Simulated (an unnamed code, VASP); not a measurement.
# TiSe2: VASP beside the unnamed code, part 2 of 3

One calculation is typed for both programs; each brings its own data sets. How far apart do they land? The cell is taken from a series of runs on this material, whose earlier steps may have relaxed, scaled, displaced or heated it; both programs get it as it stands.

VASP 6.6.1 and the unnamed code.

So far: The starting structure; the unnamed code: zone-centre phonons, PBE, pair 1.

### 3. VASP: zone-centre phonons, PBE, pair 1

Level of this step: PBE, no spin polarisation; plane waves and PAW (Ti_sv, Se) (VASP).

The same cell, functional and mesh now go to VASP, with its own data sets.

Lines of VASP's logs that name or quote its potential files are left out.

Contents of INCAR:

```
SYSTEM = TiSe2
PREC = Accurate
ENCUT = 500
EDIFF = 1E-08
NELM = 120
ISMEAR = 0
SIGMA = 0.01
LREAL = .FALSE.
ALGO = Normal
GGA = PE
NBANDS = 18
LASPH = .TRUE.
LORBIT = 11
LWAVE = .FALSE.
LCHARG = .FALSE.
ISIF = 2
IBRION = 8
GGA_COMPAT = .FALSE.
EFERMI = MIDGAP
NELMDL = -8
KPAR = 2
```

Contents of POSCAR:

```
TiSe2
1.0
    3.6682460065      0.0000000000      0.0000000000
   -1.8341230032      3.0255183131      0.0000000000
    0.0000000000      0.0000000000     30.4600000000
Ti Se
1 2
Direct
    0.3310156283      0.6620312567      0.3282994091
    0.6678255191      0.3356510383      0.3807656927
    0.6678255191      0.3356510383      0.2758331255
```

Contents of KPOINTS:

```
Automatic mesh
0
Gamma
9 9 1
0 0 0
```

The projector-augmented-wave data sets are Ti_sv and Se (PBE family, release 64).

Command:

```bash
$ mpirun -np 2 vasp_std
```

Numbers of over 12 decimals in the logs are rounded to 6 here.

Log:

```text
[banner, memory and clock lines left out]
running    2 mpi-ranks, on    1 nodes
 distrk:  each k-point on    1 cores,    2 groups
 distr:  one band on    1 cores,    1 groups

 POSCAR found type information on POSCAR TiSe
 POSCAR found :  2 types and       3 ions
 LDA part: xc-table for (Slater+PW92), standard interpolation
 POSCAR, INCAR and KPOINTS ok, starting setup
 FFT: planning ... GRIDC
 FFT: planning ... GRID_SOFT
 FFT: planning ... GRID
 WAVECAR not read
 entering main loop
       N       E                     dE             d eps       ncg     rms          rms(c)
DAV:   1     0.163144636016E+03    0.16314E+03   -0.10167E+04  1100   0.952E+02
DAV:   2     0.369220694583E+01   -0.15945E+03   -0.15640E+03  1222   0.231E+02
DAV:   3    -0.199671361772E+02   -0.23659E+02   -0.23593E+02  1614   0.815E+01
DAV:   4    -0.210361283493E+02   -0.10690E+01   -0.10658E+01  1242   0.169E+01
DAV:   5    -0.211280525401E+02   -0.91924E-01   -0.91848E-01  1408   0.378E+00
DAV:   6    -0.211290361294E+02   -0.98359E-03   -0.98352E-03  1244   0.489E-01
DAV:   7    -0.211290690983E+02   -0.32969E-04   -0.32968E-04  1372   0.763E-02
DAV:   8    -0.211290693402E+02   -0.24192E-06   -0.24175E-06  1270   0.746E-03    0.119E+01
DAV:   9    -0.205149626195E+02    0.61411E+00   -0.43395E+01  1142   0.442E+01    0.169E+01
DAV:  10    -0.186254183737E+02    0.18895E+01   -0.54592E+01  1198   0.427E+01    0.644E+00
DAV:  11    -0.177872366524E+02    0.83818E+00   -0.31788E+00  1020   0.141E+01    0.151E+00
DAV:  12    -0.177934849204E+02   -0.62483E-02   -0.25964E-01  1324   0.321E+00    0.122E+00
DAV:  13    -0.177878725735E+02    0.56123E-02   -0.48341E-02  1142   0.189E+00    0.174E-01
DAV:  14    -0.177883755126E+02   -0.50294E-03   -0.37465E-03  1088   0.549E-01    0.245E-01
[...]
DAV:  25    -0.177876027533E+02   -0.17433E-05   -0.50728E-08   892   0.150E-03    0.332E-04
DAV:  26    -0.177876046641E+02   -0.19107E-05   -0.88858E-08   938   0.153E-03    0.410E-04
DAV:  27    -0.177876050882E+02   -0.42409E-06   -0.16839E-08   934   0.971E-04    0.718E-05
DAV:  28    -0.177876055440E+02   -0.45582E-06   -0.55993E-09   796   0.260E-04    0.688E-05
DAV:  29    -0.177876056425E+02   -0.98562E-07    0.58664E-10   716   0.193E-04    0.416E-05
DAV:  30    -0.177876057137E+02   -0.71110E-07    0.63497E-10   720   0.115E-04    0.832E-06
DAV:  31    -0.177876057266E+02   -0.12968E-07    0.12226E-09   568   0.575E-05    0.138E-05
DAV:  32    -0.177876057331E+02   -0.64420E-08    0.12535E-09   544   0.406E-05
   1 F= -.17787606E+02 E0= -.17787606E+02  d E =0.000000E+00
 Linear response reoptimize wavefunctions to high precision
DAV:   1    -0.177876057340E+02   -0.91131E-09    0.12941E-09   588   0.191E-05
DAV:   2    -0.177876057339E+02    0.38199E-10    0.13079E-09   534   0.842E-06
DAV:   3    -0.177876057339E+02   -0.36380E-11    0.13157E-09   524   0.383E-06
 Linear response DOF=           6
 Linear response progress:
  Degree of freedom:   1/  6
       N       E                     dE             d eps       ncg     rms          rms(c)
RMM:   1    -0.730611135152E+00   -0.73061E+00    0.10161E+01  1503   0.131E+02
RMM:   2    -0.706537498863E+00    0.24074E-01   -0.28889E-01  2432   0.426E+00    0.211E-01
RMM:   3    -0.703475382047E+00    0.30621E-02   -0.21407E-02  2774   0.910E-01    0.111E-01
RMM:   4    -0.703559724264E+00   -0.84342E-04   -0.15820E-02  3058   0.476E-01    0.362E-02
RMM:   5    -0.704804921499E+00   -0.12452E-02   -0.10642E-03  3131   0.160E-01    0.196E-02
RMM:   6    -0.705668778424E+00   -0.86386E-03   -0.32253E-04  3003   0.763E-02    0.606E-03
RMM:   7    -0.705620134474E+00    0.48644E-04   -0.70053E-05  3231   0.332E-02    0.323E-03
RMM:   8    -0.705572361142E+00    0.47773E-04   -0.26911E-05  3284   0.162E-02    0.150E-03
RMM:   9    -0.705619929876E+00   -0.47569E-04   -0.40893E-05  3426   0.787E-03    0.307E-04
RMM:  10    -0.705622928927E+00   -0.29991E-05   -0.21609E-05  3545   0.365E-03    0.154E-04
RMM:  11    -0.705626109966E+00   -0.31810E-05   -0.93203E-06  3460   0.209E-03    0.103E-04
[...]
RMM:  23    -0.694585875224E+00   -0.13103E-07   -0.66819E-08  1919   0.579E-05    0.439E-06
RMM:  24    -0.694585882336E+00   -0.71121E-08   -0.34797E-08  1859   0.446E-05    0.443E-06
 first order change of Fermi-energy   0.40831E+00
 force on displaced ion       1 direction 2 :  -0.000  -6.599   0.000
 Linear response progress:
  Degree of freedom:   3/  6
       N       E                     dE             d eps       ncg     rms          rms(c)
RMM:   1    -0.814369845580E+00   -0.81437E+00    0.15983E+01   917   0.138E+02
RMM:   2    -0.784278095571E+00    0.30092E-01   -0.32129E-01  1410   0.404E+00    0.263E-01
RMM:   3    -0.780954894228E+00    0.33232E-02   -0.25223E-02  1557   0.896E-01    0.152E-01
RMM:   4    -0.781092199274E+00   -0.13731E-03   -0.18370E-02  1648   0.441E-01    0.654E-02
RMM:   5    -0.781693283103E+00   -0.60108E-03   -0.12464E-03  1866   0.147E-01    0.383E-02
RMM:   6    -0.782713879336E+00   -0.10206E-02   -0.30071E-04  1718   0.779E-02    0.586E-03
RMM:   7    -0.782788473888E+00   -0.74595E-04   -0.99279E-05  1909   0.313E-02    0.176E-03
RMM:   8    -0.782793123362E+00   -0.46495E-05   -0.38716E-05  1929   0.150E-02    0.106E-03
[...]
RMM:  33    -0.782840309459E+00    0.59922E-09   -0.10056E-06  1076   0.908E-05    0.113E-05
RMM:  34    -0.782840308594E+00    0.86429E-09   -0.11188E-06   607   0.827E-05    0.123E-05
RMM:  35    -0.782840309059E+00   -0.46520E-09   -0.92274E-07   591   0.759E-05    0.134E-05
RMM:  36    -0.782840313393E+00   -0.43333E-08   -0.81849E-07   979   0.700E-05    0.143E-05
RMM:  37    -0.782840305941E+00    0.74514E-08   -0.68361E-07  1659   0.667E-05    0.190E-05
RMM:  38    -0.782840306032E+00   -0.90935E-10   -0.59606E-07   550   0.593E-05    0.198E-05
RMM:  39    -0.782840302760E+00    0.32725E-08   -0.47441E-07   697   0.551E-05    0.196E-05
RMM:  40    -0.782840303912E+00   -0.11519E-08   -0.51823E-07   449   0.508E-05    0.205E-05
 first order change of Fermi-energy  -0.18168E-03
 force on displaced ion       1 direction 3 :  -0.000  -0.000 -10.191
 Linear response progress:
  Degree of freedom:   4/  6
       N       E                     dE             d eps       ncg     rms          rms(c)
RMM:   1    -0.810883335158E-01   -0.81088E-01    0.16017E-03  3647   0.140E+00
RMM:   2    -0.765728962524E-01    0.45154E-02   -0.45220E-03  2813   0.360E-01    0.719E-02
RMM:   3    -0.769414562494E-01   -0.36856E-03   -0.10563E-03  3358   0.135E-01    0.432E-02
RMM:   4    -0.774673229881E-01   -0.52587E-03   -0.32242E-04  3292   0.848E-02    0.786E-03
RMM:   5    -0.774343453082E-01    0.32978E-04   -0.93811E-05  3744   0.381E-02    0.506E-03
RMM:   6    -0.774322060048E-01    0.21393E-05   -0.18261E-05  3802   0.167E-02    0.237E-03
RMM:   7    -0.774467976764E-01   -0.14592E-04   -0.31786E-06  3877   0.787E-03    0.137E-03
RMM:   8    -0.774519651205E-01   -0.51674E-05   -0.13090E-06  3813   0.397E-03    0.463E-04
RMM:   9    -0.774527680727E-01   -0.80295E-06    0.40190E-06  3818   0.214E-03    0.342E-04
RMM:  10    -0.774535634853E-01   -0.79541E-06   -0.15518E-06  3891   0.117E-03    0.108E-04
RMM:  11    -0.774535195110E-01    0.43974E-07    0.16767E-06  3906   0.616E-04    0.445E-05
RMM:  12    -0.774532075667E-01    0.31194E-06   -0.43637E-07  3947   0.338E-04    0.295E-05
RMM:  13    -0.774533205305E-01   -0.11296E-06    0.36209E-07  3849   0.194E-04    0.157E-05
RMM:  14    -0.774532498682E-01    0.70662E-07   -0.11536E-07  3903   0.112E-04    0.782E-06
RMM:  15    -0.774532553401E-01   -0.54719E-08    0.65227E-08  3971   0.642E-05    0.378E-06
 first order change of Fermi-energy  -0.18179E-03
 force on displaced ion       2 direction 1 :  -2.128   0.028  -0.005
 Linear response progress:
  Degree of freedom:   5/  6
       N       E                     dE             d eps       ncg     rms          rms(c)
RMM:   1    -0.797120611523E-01   -0.79712E-01    0.33218E-04  2212   0.140E+00
RMM:   2    -0.754796769799E-01    0.42324E-02   -0.45150E-03  1755   0.351E-01    0.720E-02
RMM:   3    -0.758644355853E-01   -0.38476E-03   -0.11491E-03  2044   0.133E-01    0.441E-02
RMM:   4    -0.763927951098E-01   -0.52836E-03   -0.31017E-04  1899   0.894E-02    0.231E-02
RMM:   5    -0.764121775142E-01   -0.19382E-04   -0.89588E-05  2002   0.526E-02    0.764E-03
RMM:   6    -0.763692518473E-01    0.42926E-04   -0.24947E-05  2253   0.233E-02    0.366E-03
RMM:   7    -0.763780872912E-01   -0.88354E-05   -0.57428E-06  2318   0.103E-02    0.902E-04
RMM:   8    -0.763853502105E-01   -0.72629E-05    0.12087E-07  2359   0.467E-03    0.581E-04
RMM:   9    -0.763877888534E-01   -0.24386E-05    0.15252E-06  2368   0.234E-03    0.299E-04
RMM:  10    -0.763901313472E-01   -0.23425E-05    0.96682E-07  2327   0.133E-03    0.866E-05
RMM:  11    -0.763893721382E-01    0.75921E-06    0.16400E-06  2352   0.734E-04    0.581E-05
RMM:  12    -0.763894950979E-01   -0.12296E-06   -0.73835E-07  2425   0.417E-04    0.223E-05
RMM:  13    -0.763895136335E-01   -0.18536E-07    0.32970E-07  2433   0.233E-04    0.150E-05
RMM:  14    -0.763895669712E-01   -0.53338E-07   -0.14292E-07  2288   0.137E-04    0.932E-06
RMM:  15    -0.763895305766E-01    0.36395E-07    0.93004E-08  2400   0.796E-05    0.435E-06
RMM:  16    -0.763895501985E-01   -0.19622E-07   -0.33648E-08  2238   0.518E-05    0.482E-06
RMM:  17    -0.763895452720E-01    0.49265E-08    0.37260E-08  2317   0.294E-05    0.130E-06
 first order change of Fermi-energy  -0.20401E+00
 force on displaced ion       2 direction 2 :  -0.000  -1.843  -0.391
 Linear response progress:
  Degree of freedom:   6/  6
       N       E                     dE             d eps       ncg     rms          rms(c)
RMM:   1    -0.125412168776E+00   -0.12541E+00    0.13023E-02  2182   0.148E+00
RMM:   2    -0.120402617507E+00    0.50096E-02   -0.44882E-03  1802   0.341E-01    0.118E-01
RMM:   3    -0.120558276287E+00   -0.15566E-03   -0.90330E-04  1752   0.214E-01    0.121E-01
RMM:   4    -0.120440350804E+00    0.11793E-03   -0.39173E-04  1779   0.155E-01    0.511E-02
RMM:   5    -0.120525355082E+00   -0.85004E-04   -0.19728E-04  2018   0.717E-02    0.202E-02
RMM:   6    -0.120558909071E+00   -0.33554E-04   -0.56819E-05  2116   0.429E-02    0.110E-02
RMM:   7    -0.120547695957E+00    0.11213E-04   -0.16495E-05  2205   0.218E-02    0.381E-03
RMM:   8    -0.120549787628E+00   -0.20917E-05   -0.28603E-06  2213   0.101E-02    0.137E-03
RMM:   9    -0.120551274600E+00   -0.14870E-05   -0.80817E-07  2345   0.477E-03    0.893E-04
RMM:  10    -0.120552354666E+00   -0.10801E-05    0.27816E-07  2236   0.266E-03    0.289E-04
RMM:  11    -0.120552171551E+00    0.18312E-06    0.64380E-07  2314   0.130E-03    0.227E-04
RMM:  12    -0.120552299747E+00   -0.12820E-06   -0.10558E-06  2098   0.856E-04    0.108E-04
RMM:  13    -0.120552794291E+00   -0.49454E-06   -0.54778E-07  2085   0.590E-04    0.121E-04
RMM:  14    -0.120553081684E+00   -0.28739E-06   -0.59341E-07  2316   0.306E-04    0.771E-05
RMM:  15    -0.120553299054E+00   -0.21737E-06    0.32296E-07  2323   0.172E-04    0.442E-05
RMM:  16    -0.120553407109E+00   -0.10805E-06    0.78594E-09  2220   0.126E-04    0.113E-05
RMM:  17    -0.120553437952E+00   -0.30843E-07    0.11019E-07  2175   0.900E-05    0.247E-05
RMM:  18    -0.120553471457E+00   -0.33505E-07   -0.65025E-08  2254   0.508E-05    0.128E-05
RMM:  19    -0.120553481486E+00   -0.10029E-07   -0.33961E-09  2203   0.332E-05    0.541E-06
RMM:  20    -0.120553487040E+00   -0.55542E-08    0.11494E-08  2168   0.227E-05    0.311E-06
 first order change of Fermi-energy  -0.28200E+00
 force on displaced ion       2 direction 3 :  -0.000  -0.346  -8.884
 Linear response finished
```

OUTCAR, selected parts (step 3):

```text
ion  position               nearest neighbor table
   1  0.331  0.662  0.328-   3 2.59   2 2.59   3 2.63   2 2.63   3 2.63   2 2.63
   2  0.668  0.336  0.381-   1 2.59   1 2.63   1 2.63
   3  0.668  0.336  0.276-   1 2.59   1 2.63   1 2.63

  LATTYP: Found a base centered orthorhombic cell.
 ALAT       =     3.6682460065
 B/A-ratio  =     1.6495721976
 C/A-ratio  =     8.3036960842

 Subroutine GETGRP returns: Found  4 space group operations
 (whereof  2 operations were pure point group operations)

The static configuration has the point symmetry C_1h.
 The point group associated with its full space group is C_2v.

 Found     25 irreducible k-points:

   k-points           NKPTS =     25   k-points in BZ     NKDIM =     25   number of bands    NBANDS=     18

   dimension x,y,z NGX =    28 NGY =   28 NGZ =  224
   dimension x,y,z NGXF=    56 NGYF=   56 NGZF=  448

   ENCUT  =  500.0 eV  36.75 Ry    6.06 a.u.   6.69  6.45 55.54*2*pi/ulx,y,z

   NELECT =      24.0000    total number of electrons

 k-points in reciprocal lattice and weights: Automatic mesh
   0.00000000  0.00000000  0.00000000       0.012
   0.11111111 -0.00000000  0.00000000       0.049
   0.22222222 -0.00000000  0.00000000       0.049
   0.33333333 -0.00000000  0.00000000       0.049
   0.44444444 -0.00000000  0.00000000       0.049
   0.00000000  0.11111111  0.00000000       0.025
   0.11111111  0.11111111  0.00000000       0.049
   0.22222222  0.11111111  0.00000000       0.049
   0.33333333  0.11111111  0.00000000       0.049
[...]
0.00000000  0.44444444  0.00000000       0.025
   0.11111111  0.44444444  0.00000000       0.025

 average (electrostatic) potential at core
       1 -85.3097       2 -61.4088       3 -61.4088

  Total       -2.2209747     -0.7816304      0.0536025     -0.0000000      0.0000000      0.0000000
  in kB      -10.5260653     -3.7044512      0.2540430     -0.0000000      0.0000000      0.0000000
  external PRESSURE =      -4.6588245 kB  Pullay stress =       0.0000000 kB

  energy-cutoff  :      500.00
  volume of cell :      338.06
      direct lattice vectors                 reciprocal lattice vectors
     3.668246006  0.000000000  0.000000000     0.272609852  0.165260940  0.000000000
    -1.834123003  3.025518313  0.000000000     0.000000000  0.330521880  0.000000000
     0.000000000  0.000000000 30.460000000     0.000000000  0.000000000  0.032829941

 POSITION                                       TOTAL-FORCE (eV/Angst)
 -----------------------------------------------------------------------------------
     -0.00000      2.00299     10.00000        -0.000000     -0.003529      0.000000
      1.83412      1.01552     11.59812         0.000000      0.001765      0.020449
      1.83412      1.01552      8.40188         0.000000      0.001765     -0.020449
 -----------------------------------------------------------------------------------
    total drift:                                0.000001      0.000001     -0.000016

 Eigenvectors and eigenvalues of the dynamical matrix
 ----------------------------------------------------

   1 f  =    8.235618 THz    51.745912 2PiTHz  274.710638 cm-1    34.059763 meV
             X         Y         Z           dx          dy          dz
     -0.000000  2.002988 10.000000     0.000000   -0.000000   -0.875753
      1.834123  1.015518 11.598123     0.000000    0.023568    0.340547
      1.834123  1.015518  8.401877    -0.000000   -0.023568    0.340547

   2 f  =    6.779212 THz    42.595048 2PiTHz  226.130186 cm-1    28.036557 meV
             X         Y         Z           dx          dy          dz
     -0.000000  2.002988 10.000000     0.876306    0.000000    0.000000
      1.834123  1.015518 11.598123    -0.340652   -0.000000   -0.000000
      1.834123  1.015518  8.401877    -0.340652   -0.000000    0.000000

   3 f  =    6.706161 THz    42.136050 2PiTHz  223.693442 cm-1    27.734440 meV
             X         Y         Z           dx          dy          dz
     -0.000000  2.002988 10.000000    -0.000000    0.802787   -0.000000
      1.834123  1.015518 11.598123     0.000000   -0.312392   -0.283157
      1.834123  1.015518  8.401877     0.000000   -0.312392    0.283157

   4 f  =    6.178594 THz    38.821254 2PiTHz  206.095728 cm-1    25.552602 meV
             X         Y         Z           dx          dy          dz
     -0.000000  2.002988 10.000000     0.000000   -0.350943    0.000000
      1.834123  1.015518 11.598123    -0.000000    0.136373   -0.647937
      1.834123  1.015518  8.401877    -0.000000    0.136373    0.647937

   5 f  =    1.583681 THz     9.950560 2PiTHz   52.825905 cm-1     6.549575 meV
             X         Y         Z           dx          dy          dz
     -0.000000  2.002988 10.000000    -0.000000   -0.000000    0.000000
      1.834123  1.015518 11.598123     0.707107    0.000000   -0.000000
      1.834123  1.015518  8.401877    -0.707107   -0.000000   -0.000000

   6 f  =    1.066963 THz     6.703928 2PiTHz   35.590065 cm-1     4.412604 meV
             X         Y         Z           dx          dy          dz
     -0.000000  2.002988 10.000000     0.000000   -0.000000   -0.029726
      1.834123  1.015518 11.598123     0.000000   -0.706713    0.010687
      1.834123  1.015518  8.401877    -0.000000    0.706713    0.010687

   7 f/i=    0.002516 THz     0.015808 2PiTHz    0.083924 cm-1     0.010405 meV
             X         Y         Z           dx          dy          dz
     -0.000000  2.002988 10.000000    -0.000000   -0.482050   -0.000000
      1.834123  1.015518 11.598123    -0.000000   -0.619527    0.000153
      1.834123  1.015518  8.401877    -0.000000   -0.619527   -0.000153

   8 f/i=    0.004536 THz     0.028500 2PiTHz    0.151303 cm-1     0.018759 meV
             X         Y         Z           dx          dy          dz
     -0.000000  2.002988 10.000000     0.481755   -0.000000   -0.000000
      1.834123  1.015518 11.598123     0.619642    0.000000   -0.000000
      1.834123  1.015518  8.401877     0.619642   -0.000000   -0.000000

   9 f/i=    0.004538 THz     0.028512 2PiTHz    0.151367 cm-1     0.018767 meV
             X         Y         Z           dx          dy          dz
     -0.000000  2.002988 10.000000    -0.000000    0.000000   -0.481843
      1.834123  1.015518 11.598123    -0.000000    0.000764   -0.619607
      1.834123  1.015518  8.401877    -0.000000   -0.000764   -0.619607

 ELASTIC MODULI CONTR FROM IONIC RELAXATION (kBar)
 Direction    XX          YY          ZZ          XY          YZ          ZX
 --------------------------------------------------------------------------------
 XX         -24.6639    -12.5733    -77.6114     -0.0000      0.0000     -0.0000
 YY         -12.5733    -33.7659    -80.8949     -0.0000      0.0000      0.0000
 ZZ         -77.6114    -80.8949   -306.6651     -0.0000      0.0000     -0.0000
 XY          -0.0000     -0.0000     -0.0000     -3.4503      0.0000     -0.0000
 YZ           0.0000      0.0000      0.0000      0.0000    -10.7432     -0.0000
 ZX          -0.0000      0.0000     -0.0000      0.0000     -0.0000    -11.7813
 --------------------------------------------------------------------------------
```

This run has no spin polarisation, so a moment on Ti, if there is one, isn't seen.

### 4. Comparison

Known differences besides the potentials themselves: fixed occupations in the unnamed code, narrow Gaussian smearing in VASP; the unnamed code cuts the interaction across the vacuum, VASP repeats the sheet without a dipole correction; the data sets hold 44 valence electrons in the unnamed code (on its PAW soft_1 files) and 24 in VASP; the cutoff is 420 eV in the unnamed code and 500 eV in VASP. Total energies have different zeros and are not compared.

Both answers:

```csv
quantity,unnamed code,VASP,difference
optical mode 1 (cm⁻¹),34.7,35.6,-0.9
optical mode 2 (cm⁻¹),52.0,52.8,-1.51 %
optical mode 3 (cm⁻¹),205.7,206.1,-0.21 %
optical mode 4 (cm⁻¹),222.6,223.7,-0.50 %
optical mode 5 (cm⁻¹),224.8,226.1,-0.57 %
optical mode 6 (cm⁻¹),273.9,274.7,-0.28 %
```

Modes are paired by rising frequency, not by their patterns, so a pair may set unlike modes beside each other; they are those without the splitting of longitudinal modes. Where the cell holds vacuum, a pressure given here is an average over it and none of the material.

(Part 2 of 3 ends here.)

[Lines on the potential files, build, host, timing and source positions are cut from VASP's logs without a mark.]

[Logs are printed without paths, hosts, clocks, repeated set-up lines and the standing remarks that a program may print on its own settings, such as how far it seeks lower states.]

[Hosts, paths, dates, database ids (printed as entryN), source tags and the programs' standing remarks are cut or masked in the printed files.]

[VASP runs that did not converge can be left out without a line of their own.]
